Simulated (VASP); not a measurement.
Computed with PBEsol GGA, VASP's PBE PAW potentials (set 64) (plane waves; VASP 6.6.1).

VASP ran on this input.

INCAR:
```
LCHARG=F
LMAXMIX=4
EDIFFG=-0.02   ! ionic stop
ENCUT=500   ! plane-wave cut-off (eV)
NELM=100
LREAL=F   ! projection in real space or not
PSTRESS=300   ! kbar
EDIFF=1E-6
LWAVE=F
LASPH=T   ! aspherical one-centre terms
GGA=PS   ! PBEsol
ISMEAR=1   ! Methfessel-Paxton
SYSTEM=Ga
IBRION=2   ! conjugate gradients
NSW=40   ! most ionic steps
ISIF=3   ! ions, shape and volume
ALGO=Normal
PREC=Accurate
SIGMA=0.1   ! width (eV)
```

File POSCAR:
```
Ga
1
    2.0777938844    -3.5835769262     0.0000000000
    2.0777938844     3.5835769262     0.0000000000
    0.0000000000     0.0000000000     4.1958952190
Ga
4
Direct
  0.1542401757   0.8457598243   0.9165182057
  0.3457598243   0.6542401757   0.4165182057
  0.6542401757   0.3457598243   0.5834817943
  0.8457598243   0.1542401757   0.0834817943
```

### KPOINTS
```
Automatic mesh
0
G
9 9 7
0 0 0
```

POTCAR, in this order: Ga_d (PBE.64 set). Program: vasp_std.

What VASP printed:

**OUTCAR**
```
 ion  position               nearest neighbor table
   1  0.154  0.846  0.917-   4 2.32   3 2.50   3 2.50   2 2.51   2 2.51   4 2.59   4 2.59
   2  0.346  0.654  0.417-   3 2.32   4 2.50   4 2.50   1 2.51   1 2.51   3 2.59   3 2.59
   3  0.654  0.346  0.583-   2 2.32   1 2.50   1 2.50   4 2.51   4 2.51   2 2.59   2 2.59
   4  0.846  0.154  0.083-   1 2.32   2 2.50   2 2.50   3 2.51   3 2.51   1 2.59   1 2.59
  LATTYP: Found a base centered orthorhombic cell.
 ALAT       =     4.1555877688
 B/A-ratio  =     1.7247027981
 C/A-ratio  =     1.0096995786
 Subroutine PRICEL returns:
 Original cell was already a primitive cell.
 Subroutine GETGRP returns: Found  8 space group operations
The static configuration has the point symmetry C_2h.
 The point group associated with its full space group is D_2h.
The dynamic configuration has the point symmetry C_2h.
 Subroutine INISYM returns: Found  8 space group operations
 Subroutine IBZKPT returns following result:
 Found    100 irreducible k-points:

 Following reciprocal coordinates:
            Coordinates               Weight
  0.000000  0.000000  0.000000      1.000000
  0.111111 -0.000000  0.000000      4.000000
  0.222222 -0.000000  0.000000      4.000000
  0.333333 -0.000000  0.000000      4.000000
...
```

File OSZICAR:
```
...
DAV:   7    -0.121558168036E+02    0.44705E-04   -0.49686E-04  7525   0.317E-01    0.111E-02
DAV:   8    -0.121558168324E+02   -0.28853E-07   -0.66552E-05  7792   0.558E-02    0.219E-03
DAV:   9    -0.121558168006E+02    0.31861E-07   -0.66040E-07  4634   0.721E-03
   3 F= -.11131795E+01 E0= -.11132427E+01  d E =-.117227E+00
       N       E                     dE             d eps       ncg     rms          rms(c)
DAV:   1    -0.121437704837E+02    0.12046E-01   -0.10203E-02  6515   0.154E+00    0.166E-01
DAV:   2    -0.121431447475E+02    0.62574E-03   -0.12143E-03  7397   0.574E-01    0.732E-02
DAV:   3    -0.121429988710E+02    0.14588E-03   -0.16467E-04  7411   0.196E-01    0.160E-02
DAV:   4    -0.121429819519E+02    0.16919E-04   -0.35056E-05  6969   0.753E-02    0.110E-03
DAV:   5    -0.121429819497E+02    0.22064E-08   -0.16458E-06  4384   0.114E-02
   4 F= -.11132336E+01 E0= -.11132975E+01  d E =-.117281E+00
       N       E                     dE             d eps       ncg     rms          rms(c)
DAV:   1    -0.121277362166E+02    0.15246E-01   -0.16676E-02  6466   0.197E+00    0.214E-01
DAV:   2    -0.121266980414E+02    0.10382E-02   -0.20168E-03  7376   0.741E-01    0.942E-02
DAV:   3    -0.121264580161E+02    0.24003E-03   -0.27294E-04  7411   0.252E-01    0.207E-02
DAV:   4    -0.121264299553E+02    0.28061E-04   -0.58350E-05  7021   0.972E-02    0.142E-03
DAV:   5    -0.121264299699E+02   -0.14672E-07   -0.27598E-06  4683   0.148E-02
   5 F= -.11131641E+01 E0= -.11132286E+01  d E =-.117212E+00
       N       E                     dE             d eps       ncg     rms          rms(c)
DAV:   1    -0.121284286042E+02   -0.19986E-02   -0.84191E-02  7493   0.218E+00    0.396E-01
DAV:   2    -0.121254354417E+02    0.29932E-02   -0.54146E-03  6704   0.127E+00    0.238E-01
DAV:   3    -0.121239208347E+02    0.15146E-02   -0.41128E-03  9390   0.773E-01    0.291E-02
DAV:   4    -0.121239637152E+02   -0.42881E-04   -0.91911E-04  6501   0.336E-01    0.222E-02
DAV:   5    -0.121239540291E+02    0.96861E-05   -0.11512E-04  7765   0.808E-02    0.934E-03
DAV:   6    -0.121239521266E+02    0.19025E-05   -0.12114E-05  6613   0.469E-02    0.173E-03
DAV:   7    -0.121239522507E+02   -0.12406E-06   -0.25875E-06  4889   0.215E-02
   6 F= -.11137401E+01 E0= -.11138716E+01  d E =-.576061E-03
       N       E                     dE             d eps       ncg     rms          rms(c)
DAV:   1    -0.121235065770E+02    0.44555E-03   -0.42278E-03  7472   0.490E-01    0.886E-02
DAV:   2    -0.121233563611E+02    0.15022E-03   -0.27601E-04  6697   0.288E-01    0.534E-02
DAV:   3    -0.121232801404E+02    0.76221E-04   -0.20729E-04  9445   0.173E-01    0.653E-03
DAV:   4    -0.121232822645E+02   -0.21240E-05   -0.45783E-05  6501   0.747E-02    0.498E-03
DAV:   5    -0.121232817742E+02    0.49030E-06   -0.57270E-06  5530   0.180E-02
   7 F= -.11137671E+01 E0= -.11139169E+01  d E =-.602990E-03
       N       E                     dE             d eps       ncg     rms          rms(c)
DAV:   1    -0.121449207667E+02   -0.21639E-01   -0.12106E-01  7560   0.316E+00    0.288E-01
DAV:   2    -0.121435144625E+02    0.14063E-02   -0.76585E-03  7377   0.124E+00    0.132E-01
DAV:   3    -0.121430909337E+02    0.42353E-03   -0.10479E-03  9136   0.321E-01    0.355E-02
DAV:   4    -0.121430558948E+02    0.35039E-04   -0.18433E-04  6384   0.127E-01    0.899E-03
DAV:   5    -0.121430542550E+02    0.16398E-05   -0.12134E-05  8118   0.337E-02    0.211E-03
DAV:   6    -0.121430540449E+02    0.21011E-06   -0.21421E-06  4012   0.195E-02
   8 F= -.11142523E+01 E0= -.11144488E+01  d E =-.485249E-03
       N       E                     dE             d eps       ncg     rms          rms(c)
DAV:   1    -0.121513849733E+02   -0.83307E-02   -0.20638E-02  7558   0.129E+00    0.119E-01
DAV:   2    -0.121511436212E+02    0.24135E-03   -0.13032E-03  7398   0.514E-01    0.548E-02
DAV:   3    -0.121510705098E+02    0.73111E-04   -0.17959E-04  9137   0.133E-01    0.147E-02
DAV:   4    -0.121510643615E+02    0.61483E-05   -0.31730E-05  6427   0.524E-02    0.372E-03
DAV:   5    -0.121510640102E+02    0.35135E-06   -0.17316E-06  4624   0.139E-02
   9 F= -.11142728E+01 E0= -.11144886E+01  d E =-.505776E-03
       N       E                     dE             d eps       ncg     rms          rms(c)
DAV:   1    -0.121478326612E+02    0.32317E-02   -0.34733E-03  7551   0.527E-01    0.488E-02
DAV:   2    -0.121477926713E+02    0.39990E-04   -0.21990E-04  7349   0.211E-01    0.224E-02
DAV:   3    -0.121477809415E+02    0.11730E-04   -0.29810E-05  9088   0.540E-02    0.607E-03
DAV:   4    -0.121477800751E+02    0.86638E-06   -0.51589E-06  5972   0.211E-02
  10 F= -.11142773E+01 E0= -.11144851E+01  d E =-.510222E-03
       N       E                     dE             d eps       ncg     rms          rms(c)
DAV:   1    -0.121486816866E+02   -0.90075E-03   -0.26281E-04  7578   0.147E-01    0.133E-02
DAV:   2    -0.121486785414E+02    0.31452E-05   -0.17465E-05  7272   0.597E-02    0.603E-03
DAV:   3    -0.121486775377E+02    0.10038E-05   -0.16856E-06  3843   0.148E-02    0.164E-03
DAV:   4    -0.121486774631E+02    0.74579E-07   -0.83247E-07  3222   0.898E-03
  11 F= -.11142778E+01 E0= -.11144879E+01  d E =-.510778E-03
       N       E                     dE             d eps       ncg     rms          rms(c)
DAV:   1    -0.121414483076E+02    0.72292E-02   -0.51130E-02  7095   0.172E+00    0.133E-01
DAV:   2    -0.121412654233E+02    0.18288E-03   -0.25581E-03  7519   0.669E-01    0.643E-02
DAV:   3    -0.121411800256E+02    0.85398E-04   -0.37923E-04  9144   0.167E-01    0.183E-02
DAV:   4    -0.121411757635E+02    0.42622E-05   -0.46097E-05  6762   0.567E-02    0.531E-03
DAV:   5    -0.121411751619E+02    0.60153E-06   -0.29409E-06  5493   0.166E-02
  12 F= -.11144949E+01 E0= -.11147157E+01  d E =-.217011E-03
       N       E                     dE             d eps       ncg     rms          rms(c)
DAV:   1    -0.121206967747E+02    0.20479E-01   -0.45757E-01  7075   0.509E+00    0.400E-01
DAV:   2    -0.121190248225E+02    0.16720E-02   -0.22627E-02  7529   0.199E+00    0.193E-01
DAV:   3    -0.121182486154E+02    0.77621E-03   -0.33941E-03  9147   0.501E-01    0.545E-02
DAV:   4    -0.121182100733E+02    0.38542E-04   -0.41746E-04  6755   0.171E-01    0.159E-02
DAV:   5    -0.121182043856E+02    0.56877E-05   -0.28542E-05  7557   0.502E-02    0.392E-03
DAV:   6    -0.121182044060E+02   -0.20385E-07   -0.29242E-06  5131   0.181E-02
  13 F= -.11146895E+01 E0= -.11149376E+01  d E =-.411694E-03
       N       E                     dE             d eps       ncg     rms          rms(c)
DAV:   1    -0.121241660306E+02   -0.59616E-02   -0.28857E-02  7053   0.130E+00    0.995E-02
DAV:   2    -0.121240649734E+02    0.10106E-03   -0.14372E-03  7493   0.501E-01    0.482E-02
DAV:   3    -0.121240155127E+02    0.49461E-04   -0.20984E-04  9028   0.125E-01    0.136E-02
DAV:   4    -0.121240129669E+02    0.25458E-05   -0.26231E-05  6699   0.430E-02    0.399E-03
DAV:   5    -0.121240125091E+02    0.45785E-06   -0.15411E-06  4534   0.124E-02
  14 F= -.11147050E+01 E0= -.11149472E+01  d E =-.427116E-03
       N       E                     dE             d eps       ncg     rms          rms(c)
DAV:   1    -0.121309706340E+02   -0.69577E-02   -0.33030E-02  7408   0.141E+00    0.123E-01
DAV:   2    -0.121307831262E+02    0.18751E-03   -0.19084E-03  7419   0.605E-01    0.614E-02
DAV:   3    -0.121306963972E+02    0.86729E-04   -0.28360E-04  9461   0.152E-01    0.167E-02
DAV:   4    -0.121306931248E+02    0.32724E-05   -0.45544E-05  6530   0.566E-02    0.481E-03
DAV:   5    -0.121306925215E+02    0.60326E-06   -0.30971E-06  5637   0.160E-02
  15 F= -.11148268E+01 E0= -.11150701E+01  d E =-.121854E-03
```

### OUTCAR
```
------------------------ aborting loop because EDIFF is reached ----------------------------------------
  FORCE on cell =-STRESS in cart. coord.  units (eV):
  Direction    XX          YY          ZZ          XY          YZ          ZX
  --------------------------------------------------------------------------------------
  Total       11.0810571     11.0667320     11.0453838      0.0000000      0.0000000      0.0000000
  in kB      301.7753867    301.3852653    300.8038790      0.0000000      0.0000000      0.0000000
  external PRESSURE =       1.3215103 kB  Pullay stress =     300.0000000 kB
  volume of cell :       58.83
      direct lattice vectors                 reciprocal lattice vectors
     2.027306001 -3.534073699  0.000000000     0.246632723 -0.141479789  0.000000000
     2.027306001  3.534073699 -0.000000000     0.246632723  0.141479789 -0.000000000
     0.000000000  0.000000000  4.105660712     0.000000000  0.000000000  0.243566157
 POSITION                                       TOTAL-FORCE (eV/Angst)
 -----------------------------------------------------------------------------------
      2.02731      2.44729      3.77328         0.000000     -0.012805      0.006889
      2.02731      1.08678      1.72045         0.000000      0.012805      0.006889
      2.02731     -1.08678      2.38521         0.000000     -0.012805     -0.006889
      2.02731     -2.44729      0.33238         0.000000      0.012805     -0.006889
 -----------------------------------------------------------------------------------
    total drift:                                0.000000      0.000000     -0.000000
  FREE ENERGIE OF THE ION-ELECTRON SYSTEM (eV)
  ---------------------------------------------------
  free  energy   TOTEN  =       -12.1306925215 eV

  energy  without entropy=      -12.1314222577  energy(sigma->0) =      -12.13093577
  enthalpy is  TOTEN    =        -1.1148268160 eV   P V=       11.0158657056

 reached required accuracy - stopping structural energy minimisation
```
(Selected blocks of OUTCAR.)

### CONTCAR
```
Ga
   1.00000000000000
     2.0273060009439323   -3.5340736994942574    0.0000000000000000
     2.0273060009439323    3.5340736994942574   -0.0000000000000000
     0.0000000000000000    0.0000000000000000    4.1056607123463120
  Ga
     4
Direct
     0.1537578161564694    0.8462421838435306    0.9190432542000457
     0.3462421838435306    0.6537578161564694    0.4190432542000458
     0.6537578161564694    0.3462421838435306    0.5809567457999543
     0.8462421838435306    0.1537578161564694    0.0809567457999543
```

Energy and stress use the plane-wave basis of the starting cell.

The crystal is elemental Ga in the alpha structure, its stable form at ambient pressure. This run relaxes it under an external pressure of 30 GPa, where real gallium takes other structures, so the result is for a compressed alpha phase and not for the stable one. Symmetry was kept, so distortions that lower it aren't found.
